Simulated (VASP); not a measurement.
## Interfaces in Pb/SnS2/Pb

Wanted: work functions of both faces and the states inside the barrier.

Calculated with VASP 6.6.1; PBE; plane waves and PAW (Pb, S, Sn).

### 1. Starting point

The cell holds 14 atoms: 8 Pb, 4 S and 2 Sn. Cell: a = 3.680 Å, b = 3.680 Å, c = 47.662 Å, α = 90.0°, β = 90.0°, γ = 120.0°. It derives from  (Pb/SnS2/Pb). Vacuum lies along c.

### 2. Surface relaxation

All atoms relax at the fixed cell.

File INCAR:

```
SYSTEM = SnPb4S2
PREC = Normal
ENCUT = 300
EDIFF = 1E-05
NELM = 120
ISMEAR = -1
SIGMA = 0.1
LREAL = Auto
ALGO = Fast
GGA = PE
NBANDS = 46
LORBIT = 11
LWAVE = .FALSE.
LCHARG = .FALSE.
KPAR = 4
IBRION = 2
NSW = 60
ISIF = 2
EDIFFG = -0.03
POTIM = 0.4
MAXMIX = 40
IDIPOL = 3
LDIPOL = .TRUE.
DIPOL = 0.5 0.5 0.5
```

File POSCAR:

```
SnPb4S2
1.0
    3.6800000000      0.0000000000      0.0000000000
   -1.8400000000      3.1869734859      0.0000000000
    0.0000000000      0.0000000000     47.6617617562
Pb S Sn
8 4 2
Direct
    0.0000000000      0.0000000000      0.1678494396
    0.3333333300      0.6666666700      0.2273022767
    0.6666666700      0.3333333300      0.2867551139
    0.0000000000      0.0000000000      0.3462079510
    0.0000000000      0.0000000000      0.6537920490
    0.3333333300      0.6666666700      0.7132448861
    0.6666666700      0.3333333300      0.7726977233
    0.0000000000      0.0000000000      0.8321505604
    0.3333333300      0.6666666700      0.4070533728
    0.6666666700      0.3333333300      0.4691576655
    0.3333333300      0.6666666700      0.5308423345
    0.6666666700      0.3333333300      0.5929466272
    0.0000000000      0.0000000000      0.4381055192
    0.0000000000      0.0000000000      0.5618944808
```

File KPOINTS:

```
Automatic mesh
0
Gamma
8 8 1
0 0 0
```

Potentials, in the order of the species: Pb, S and Sn (PBE family, release 64).

Launch:

```sh
$ mpirun -np 4 vasp_std
```

Output:

```text
[banner, memory and clock lines left out]
running    4 mpi-ranks, on    1 nodes
 distrk:  each k-point on    1 cores,    4 groups
 distr:  one band on    1 cores,    1 groups

 POSCAR found type information on POSCAR PbS Sn
 POSCAR found :  3 types and      14 ions
 LDA part: xc-table for (Slater+PW92), standard interpolation
 POSCAR, INCAR and KPOINTS ok, starting setup
 FFT: planning ... GRIDC
 FFT: planning ... GRID_SOFT
 FFT: planning ... GRID
 WAVECAR not read
 entering main loop
       N       E                     dE             d eps       ncg     rms          rms(c)
DAV:   1     0.293491429934E+03    0.29349E+03   -0.15519E+04   936   0.686E+02
DAV:   2    -0.134083051903E+02   -0.30690E+03   -0.29208E+03  1228   0.147E+02
DAV:   3    -0.538442891619E+02   -0.40436E+02   -0.39564E+02  1154   0.590E+01
DAV:   4    -0.556911940113E+02   -0.18469E+01   -0.18328E+01  1258   0.136E+01
DAV:   5    -0.557550408095E+02   -0.63847E-01   -0.63804E-01  1286   0.242E+00    0.165E+01
RMM:   6    -0.652170327515E+02   -0.94620E+01   -0.50202E+00   955   0.377E+00    0.166E+01
RMM:   7    -0.707483493365E+02   -0.55313E+01   -0.10324E+01  1028   0.474E+00    0.172E+01
RMM:   8    -0.602558633908E+02    0.10492E+02   -0.93648E+00  1020   0.434E+00    0.869E+00
RMM:   9    -0.564951116412E+02    0.37608E+01   -0.47157E+00   998   0.354E+00    0.583E+00
RMM:  10    -0.545798591552E+02    0.19153E+01   -0.69212E-01   948   0.196E+00    0.317E+00
RMM:  11    -0.544516180248E+02    0.12824E+00   -0.36309E-01  1048   0.113E+00    0.244E+00
RMM:  12    -0.543610720131E+02    0.90546E-01   -0.14647E-01  1070   0.718E-01    0.171E+00
RMM:  13    -0.543142882075E+02    0.46784E-01   -0.37927E-01  1108   0.105E+00    0.524E-01
RMM:  14    -0.543042153220E+02    0.10073E-01   -0.22977E-02  1019   0.437E-01    0.358E-01
RMM:  15    -0.543020132934E+02    0.22020E-02   -0.68034E-03   987   0.226E-01    0.187E-01
RMM:  16    -0.543015062544E+02    0.50704E-03   -0.58900E-03   956   0.161E-01    0.714E-02
RMM:  17    -0.543014280737E+02    0.78181E-04   -0.93424E-04   986   0.822E-02    0.479E-02
RMM:  18    -0.543013315602E+02    0.96513E-04   -0.24155E-04   928   0.425E-02    0.227E-02
RMM:  19    -0.543013450235E+02   -0.13463E-04   -0.13395E-04   895   0.260E-02    0.154E-02
RMM:  20    -0.543013557448E+02   -0.10721E-04   -0.20396E-05   642   0.130E-02    0.158E-02
RMM:  21    -0.543013635300E+02   -0.77852E-05   -0.31514E-05   740   0.138E-02
   1 F= -.54301364E+02 E0= -.54207793E+02  d E =-.543014E+02
 curvature:   0.00 expect dE= 0.000E+00 dE for cont linesearch  0.000E+00
 trial: gam= 0.00000 g(F)=  0.615E-01 g(S)=  0.000E+00 ort = 0.000E+00 (trialstep = 0.100E+01)
 search vector abs. value=  0.615E-01
 bond charge predicted
       N       E                     dE             d eps       ncg     rms          rms(c)
DAV:   1    -0.543358097875E+02   -0.34454E-01   -0.13408E+00  1072   0.342E+00    0.895E-01
RMM:   2    -0.543424209279E+02   -0.66111E-02   -0.11242E-01   930   0.110E+00    0.577E-01
RMM:   3    -0.543418221757E+02    0.59875E-03   -0.38625E-02   967   0.592E-01    0.385E-01
RMM:   4    -0.543412856684E+02    0.53651E-03   -0.67172E-03  1022   0.275E-01    0.300E-01
RMM:   5    -0.543396268972E+02    0.16588E-02   -0.58294E-03   938   0.190E-01    0.104E-01
RMM:   6    -0.543397362826E+02   -0.10939E-03   -0.10642E-03   927   0.104E-01    0.460E-02
RMM:   7    -0.543397456494E+02   -0.93668E-05   -0.25884E-04   968   0.473E-02    0.305E-02
RMM:   8    -0.543397798632E+02   -0.34214E-04   -0.88167E-05   823   0.256E-02    0.308E-02
RMM:   9    -0.543397559552E+02    0.23908E-04   -0.15658E-04   857   0.219E-02    0.133E-02
RMM:  10    -0.543397544983E+02    0.14569E-05   -0.41728E-05   732   0.150E-02
   2 F= -.54339754E+02 E0= -.54244181E+02  d E =-.383910E-01
[... from here on, the cycles between the ionic steps are left out ...]
   3 F= -.54341961E+02 E0= -.54245722E+02  d E =-.405976E-01
   4 F= -.54352630E+02 E0= -.54255668E+02  d E =-.106686E-01
   5 F= -.54361512E+02 E0= -.54263064E+02  d E =-.195507E-01
   6 F= -.54364876E+02 E0= -.54266339E+02  d E =-.336442E-02
   7 F= -.54368090E+02 E0= -.54269454E+02  d E =-.657856E-02
   8 F= -.54368621E+02 E0= -.54269838E+02  d E =-.710930E-02
   9 F= -.54369606E+02 E0= -.54270883E+02  d E =-.809421E-02
  10 F= -.54371783E+02 E0= -.54273674E+02  d E =-.217687E-02
  11 F= -.54371811E+02 E0= -.54273741E+02  d E =-.220485E-02
  12 F= -.54374577E+02 E0= -.54276768E+02  d E =-.276586E-02
  13 F= -.54381689E+02 E0= -.54284594E+02  d E =-.987790E-02
  14 F= -.54385672E+02 E0= -.54289732E+02  d E =-.138611E-01
  15 F= -.54385241E+02 E0= -.54288870E+02  d E =-.134297E-01
  16 F= -.54388678E+02 E0= -.54292151E+02  d E =-.343705E-02
  17 F= -.54395184E+02 E0= -.54297893E+02  d E =-.994304E-02
  18 F= -.54395621E+02 E0= -.54298138E+02  d E =-.103801E-01
  19 F= -.54395690E+02 E0= -.54297822E+02  d E =-.104495E-01
  20 F= -.54395878E+02 E0= -.54298190E+02  d E =-.106375E-01
  21 F= -.54395861E+02 E0= -.54298101E+02  d E =-.106208E-01
  22 F= -.54395886E+02 E0= -.54298159E+02  d E =-.106455E-01
  23 F= -.54396825E+02 E0= -.54299027E+02  d E =-.939047E-03
  24 F= -.54396814E+02 E0= -.54299034E+02  d E =-.927540E-03
  25 F= -.54396846E+02 E0= -.54299065E+02  d E =-.959734E-03
  26 F= -.54396854E+02 E0= -.54299065E+02  d E =-.968390E-03
  27 F= -.54397402E+02 E0= -.54299398E+02  d E =-.547172E-03
  28 F= -.54398792E+02 E0= -.54300253E+02  d E =-.193801E-02
  29 F= -.54399905E+02 E0= -.54300179E+02  d E =-.305095E-02
  30 F= -.54400300E+02 E0= -.54300519E+02  d E =-.394993E-03
  31 F= -.54401215E+02 E0= -.54301271E+02  d E =-.130970E-02
  32 F= -.54402718E+02 E0= -.54302442E+02  d E =-.281250E-02
  33 F= -.54401572E+02 E0= -.54300649E+02  d E =-.166631E-02
  34 F= -.54402356E+02 E0= -.54301713E+02  d E =-.245087E-02
  35 F= -.54402928E+02 E0= -.54302463E+02  d E =-.302268E-02
  36 F= -.54403076E+02 E0= -.54302699E+02  d E =-.317085E-02
  37 F= -.54403083E+02 E0= -.54302665E+02  d E =-.317721E-02
  38 F= -.54403642E+02 E0= -.54303113E+02  d E =-.559658E-03
  39 F= -.54404627E+02 E0= -.54303770E+02  d E =-.154445E-02
  40 F= -.54404761E+02 E0= -.54303819E+02  d E =-.167824E-02
  41 F= -.54404288E+02 E0= -.54303064E+02  d E =-.120584E-02
  42 F= -.54404476E+02 E0= -.54303401E+02  d E =-.139376E-02
  43 F= -.54404785E+02 E0= -.54303533E+02  d E =-.308454E-03
  44 F= -.54404860E+02 E0= -.54303562E+02  d E =-.383623E-03
  45 F= -.54405027E+02 E0= -.54303611E+02  d E =-.550183E-03
  46 F= -.54405349E+02 E0= -.54303700E+02  d E =-.872396E-03
 curvature: -15.98 expect dE=-0.508E-02 dE for cont linesearch -0.346E-04
 trial: gam= 0.59697 g(F)=  0.318E-03 g(S)=  0.000E+00 ort = 0.543E-04 (trialstep = 0.185E+01)
 search vector abs. value=  0.868E-03
 bond charge predicted
       N       E                     dE             d eps       ncg     rms          rms(c)
DAV:   1    -0.544054478212E+02   -0.99854E-04   -0.67367E-02   920   0.783E-01    0.135E-01
RMM:   2    -0.544057387228E+02   -0.29090E-03   -0.38858E-03   921   0.216E-01    0.720E-02
RMM:   3    -0.544057599375E+02   -0.21215E-04   -0.55721E-04   940   0.936E-02    0.625E-02
RMM:   4    -0.544057914033E+02   -0.31466E-04   -0.16437E-04   939   0.449E-02    0.735E-02
RMM:   5    -0.544058079309E+02   -0.16528E-04   -0.60196E-05   782   0.213E-02    0.717E-02
RMM:   6    -0.544058147224E+02   -0.67916E-05   -0.12321E-05   595   0.113E-02
  47 F= -.54405815E+02 E0= -.54303824E+02  d E =-.465989E-03
 trial-energy change:   -0.000466  1 .order   -0.000440   -0.000648   -0.000232
 step:   2.8745(harm=  2.8745)  dis= 0.00808  next Energy=   -54.405853 (dE=-0.504E-03)
 reached required accuracy - stopping structural energy minimisation
```

The job ended after 8.8 min (4 MPI ranks of AMD EPYC 7R43, shared host; peak memory 1.1 GiB).

The logs omit lines about the potential files and the build; timing stands in the text.

OUTCAR, selected parts (step 2):

```text
ion  position               nearest neighbor table
   1  0.000  0.000  0.168-   2 3.54   2 3.54   2 3.54
   2  0.333  0.667  0.227-   1 3.54   3 3.54   3 3.54   1 3.54   1 3.54   3 3.54
   3  0.667  0.333  0.287-   4 3.54   2 3.54   2 3.54   4 3.54   4 3.54   2 3.54
   4  0.000  0.000  0.346-   3 3.54   3 3.54   3 3.54
   5  0.000  0.000  0.654-   6 3.54   6 3.54   6 3.54
   6  0.333  0.667  0.713-   5 3.54   7 3.54   7 3.54   5 3.54   5 3.54   7 3.54
   7  0.667  0.333  0.773-   8 3.54   6 3.54   6 3.54   8 3.54   8 3.54   6 3.54
   8  0.000  0.000  0.832-   7 3.54   7 3.54   7 3.54
   9  0.333  0.667  0.407-  13 2.59  13 2.59  13 2.59
  10  0.667  0.333  0.469-  13 2.59  13 2.59  13 2.59
  11  0.333  0.667  0.531-  14 2.59  14 2.59  14 2.59
  12  0.667  0.333  0.593-  14 2.59  14 2.59  14 2.59
  13  0.000  0.000  0.438-  10 2.59   9 2.59  10 2.59  10 2.59   9 2.59   9 2.59
  14  0.000  0.000  0.562-  11 2.59  12 2.59  11 2.59  11 2.59  12 2.59  12 2.59

  LATTYP: Found a hexagonal cell.
 ALAT       =     3.6800000000
 C/A-ratio  =    12.9515656946

 Subroutine GETGRP returns: Found 12 space group operations
 (whereof 12 operations were pure point group operations)

The static configuration has the point symmetry D_3d.

 Found     10 irreducible k-points:

   k-points           NKPTS =     10   k-points in BZ     NKDIM =     10   number of bands    NBANDS=     46

   dimension x,y,z NGX =    16 NGY =   16 NGZ =  210
   dimension x,y,z NGXF=    32 NGYF=   32 NGZF=  420

   ENCUT  =  300.0 eV  22.05 Ry    4.70 a.u.   5.20  5.20 67.31*2*pi/ulx,y,z

   NELECT =      64.0000    total number of electrons

 k-points in reciprocal lattice and weights: Automatic mesh
   0.00000000  0.00000000  0.00000000       0.016
   0.12500000  0.00000000  0.00000000       0.094
   0.25000000  0.00000000  0.00000000       0.094
   0.37500000 -0.00000000  0.00000000       0.094
   0.50000000  0.00000000  0.00000000       0.047
   0.12500000  0.12500000  0.00000000       0.094
   0.25000000  0.12500000  0.00000000       0.188
   0.37500000  0.12500000  0.00000000       0.188
   0.25000000  0.25000000  0.00000000       0.094
   0.37500000  0.25000000  0.00000000       0.094

 dipolmoment           0.000000      0.000000      0.000000 electrons x Angstroem

 average (electrostatic) potential at core
       1 -45.6356       2 -45.5343       3 -45.5236       4 -45.7572       5 -45.7572
       6 -45.5236       7 -45.5343       8 -45.6356       9 -89.8028      10 -89.7592
      11 -89.7592      12 -89.8028      13 -47.9872      14 -47.9872

 E-fermi :   2.1293

 k-point     1 :       0.0000    0.0000    0.0000
  band No.  band energies     occupation
    ...
     24       0.3993      2.00000
     25       0.4290      2.00000
     26       0.4290      2.00000
     27       1.4159      1.99841
     28       1.6085      1.98911
     29       2.7962      0.00254
     30       3.1542      0.00007
     31       4.1815      0.00000
     32       4.2174      0.00000
     33       4.6242      0.00000
    ...

 k-point     2 :       0.1250    0.0000    0.0000
  band No.  band energies     occupation
    ...
     24       0.0965      2.00000
     25       0.4585      2.00000
     26       0.5007      2.00000
     27       1.7464      1.95745
     28       1.8048      1.92497
     29       3.1696      0.00006
     30       3.3397      0.00001
     31       4.1087      0.00000
     32       4.1278      0.00000
     33       4.8161      0.00000
    ...

 k-point     3 :       0.2500    0.0000    0.0000
  band No.  band energies     occupation
    ...
     26       0.4153      2.00000
     27       1.4028      1.99860
     28       1.4069      1.99854
     29       2.1217      1.03783
     30       2.1328      0.98251
     31       2.4580      0.07204
     32       2.4836      0.05624
     33       2.8784      0.00111
     34       3.0179      0.00028
     35       3.6081      0.00000
    ...

  Total       -2.6561543     -2.6561543      0.8549442      0.0000000     -0.0000000      0.0000000
  in kB       -7.6132050     -7.6132050      2.4504847      0.0000000     -0.0000000      0.0000000
  external PRESSURE =      -4.2586418 kB  Pullay stress =       0.0000000 kB

  energy-cutoff  :      300.00
  volume of cell :      558.98
      direct lattice vectors                 reciprocal lattice vectors
     3.680000000  0.000000000  0.000000000     0.271739130  0.156888660  0.000000000
    -1.840000000  3.186973486  0.000000000     0.000000000  0.313777320  0.000000000
     0.000000000  0.000000000 47.661761756     0.000000000  0.000000000  0.020981180

 POSITION                                       TOTAL-FORCE (eV/Angst)
 -----------------------------------------------------------------------------------
      0.00000      0.00000      8.05283         0.000000     -0.000000     -0.007354
     -0.00000      2.12465     10.75728         0.000000      0.000000     -0.014964
      1.84000      1.06232     13.61258         0.000000     -0.000000     -0.015818
      3.68000      0.00000     16.38120         0.000000     -0.000000     -0.024400
      0.00000      0.00000     31.28056         0.000000     -0.000000      0.024400
     -0.00000      2.12465     34.04919        -0.000000      0.000000      0.015818
      1.84000      1.06232     36.90448        -0.000000     -0.000000      0.014964
      0.00000      0.00000     39.60893         0.000000     -0.000000      0.007354
     -0.00000      2.12465     19.14685         0.000000     -0.000000      0.003579
      1.84000      1.06232     22.17965        -0.000000     -0.000000      0.017268
     -0.00000      2.12465     25.48211         0.000000     -0.000000     -0.017268
      1.84000      1.06232     28.51491        -0.000000      0.000000     -0.003579
      0.00000      0.00000     20.70893         0.000000     -0.000000     -0.005050
     -0.00000      0.00000     26.95283         0.000000      0.000000      0.005050
 -----------------------------------------------------------------------------------
    total drift:                                0.000000     -0.000000      0.000000

  FREE ENERGIE OF THE ION-ELECTRON SYSTEM (eV)
  ---------------------------------------------------
  free  energy   TOTEN  =       -54.4058147224 eV

  energy  without entropy=      -54.2018329024  energy(sigma->0) =      -54.30382381

 reached required accuracy - stopping structural energy minimisation

 vacuum level on the upper side and lower side of the slab         6.003         6.003

 total charge
# of ion       s       p       d       tot
------------------------------------------
    1        1.728   1.220   0.042   2.990
    2        1.744   1.266   0.059   3.069
    3        1.731   1.278   0.056   3.065
    4        1.746   1.137   0.053   2.937
    5        1.746   1.137   0.053   2.937
    6        1.731   1.278   0.056   3.065
    7        1.744   1.266   0.059   3.069
    8        1.728   1.220   0.042   2.990
    9        1.366   2.327   0.000   3.693
   10        1.367   2.327   0.000   3.694
   11        1.367   2.327   0.000   3.694
   12        1.366   2.327   0.000   3.693
   13        1.293   1.473   0.353   3.119
   14        1.293   1.473   0.353   3.119
--------------------------------------------------
tot         21.952  22.055   1.128  45.135

[... 3 further parts left out ...]
```

The data sets Pb and Sn keep the semicore shell frozen, which is cheaper and a little less accurate. The run keeps the 12 symmetry operations of its start, so it cannot find a distortion of lower symmetry.

The steps of the relaxation (22 of 47):

| step | energy less that of the first step (eV) | largest force (eV/Å) |
| --- | --- | --- |
| 1 | 0.0000 | 0.5934 |
| 3 | -0.0406 | 0.2195 |
| 5 | -0.0601 | 0.1333 |
| 8 | -0.0673 | 0.1881 |
| 10 | -0.0704 | 0.0686 |
| 12 | -0.0732 | 0.0906 |
| 14 | -0.0843 | 0.2454 |
| 16 | -0.0873 | 0.1727 |
| 19 | -0.0943 | 0.1189 |
| 21 | -0.0945 | 0.1040 |
| 23 | -0.0955 | 0.0398 |
| 25 | -0.0955 | 0.0399 |
| 27 | -0.0960 | 0.0396 |
| 29 | -0.0985 | 0.1066 |
| 32 | -0.1014 | 0.0808 |
| 34 | -0.1010 | 0.1376 |
| 36 | -0.1017 | 0.0992 |
| 38 | -0.1023 | 0.0812 |
| 40 | -0.1034 | 0.0378 |
| 43 | -0.1034 | 0.0384 |
| 45 | -0.1037 | 0.0330 |
| 47 | -0.1045 | 0.0244 |

The atoms that moved most (Å):

| atom | dx | dy | dz | length |
| --- | --- | --- | --- | --- |
| S9 | 0.000 | 0.000 | -0.254 | 0.254 |
| S12 | 0.000 | 0.000 | 0.254 | 0.254 |
| S11 | 0.000 | 0.000 | 0.181 | 0.181 |
| S10 | 0.000 | 0.000 | -0.181 | 0.181 |
| Sn13 | 0.000 | 0.000 | -0.172 | 0.172 |
| Sn14 | 0.000 | 0.000 | 0.172 | 0.172 |
| Pb5 | 0.000 | 0.000 | 0.120 | 0.120 |
| Pb4 | 0.000 | 0.000 | -0.120 | 0.120 |

The relaxed structure:

```cif
data_structure
_symmetry_space_group_name_H-M 'P 1'
_symmetry_Int_Tables_number 1
_cell_length_a 3.6800
_cell_length_b 3.6800
_cell_length_c 47.6618
_cell_angle_alpha 90.000
_cell_angle_beta 90.000
_cell_angle_gamma 120.000
_cell_volume 558.98
loop_
_atom_site_label
_atom_site_type_symbol
_atom_site_fract_x
_atom_site_fract_y
_atom_site_fract_z
_atom_site_occupancy
Pb1 Pb 0.00000 0.00000 0.16896 1
Pb2 Pb 0.33333 0.66667 0.22570 1
Pb3 Pb 0.66667 0.33333 0.28561 1
Pb4 Pb 0.00000 0.00000 0.34370 1
Pb5 Pb 0.00000 0.00000 0.65630 1
Pb6 Pb 0.33333 0.66667 0.71439 1
Pb7 Pb 0.66667 0.33333 0.77430 1
Pb8 Pb 0.00000 0.00000 0.83104 1
S9 S 0.33333 0.66667 0.40172 1
S10 S 0.66667 0.33333 0.46536 1
S11 S 0.33333 0.66667 0.53464 1
S12 S 0.66667 0.33333 0.59828 1
Sn13 Sn 0.00000 0.00000 0.43450 1
Sn14 Sn 0.00000 0.00000 0.56550 1
```

Numbers from this step:

```
electronic cycles       : 346
electrons               : 64
free energy (TOTEN)     : -54.4058 eV
energy at zero smearing : -54.3038 eV
Fermi energy            : 2.129 eV
metallic                : yes
dipole moment           : 0, 0, 0 e·Å
```

The run ended after 47 ionic steps, 0.104 eV below its first step, once the forces on the free atoms met EDIFFG = -0.03.

[end of part 1 of 3]

[Lines on the potential files, build, host, timing and source positions are cut from VASP's logs without a mark.]

[Logs are printed without paths, hosts, clocks, repeated set-up lines and the standing remarks that a program may print on its own settings, such as how far it seeks lower states.]

[Hosts, paths, dates, database ids (printed as entryN), source tags and the programs' standing remarks are cut or masked in the printed files.]

[Runs that stopped without an error message from VASP are left out.]

[In band tables of VASP the shares of atoms and orbitals are scaled to a sum of 1 inside the atoms' spheres.]
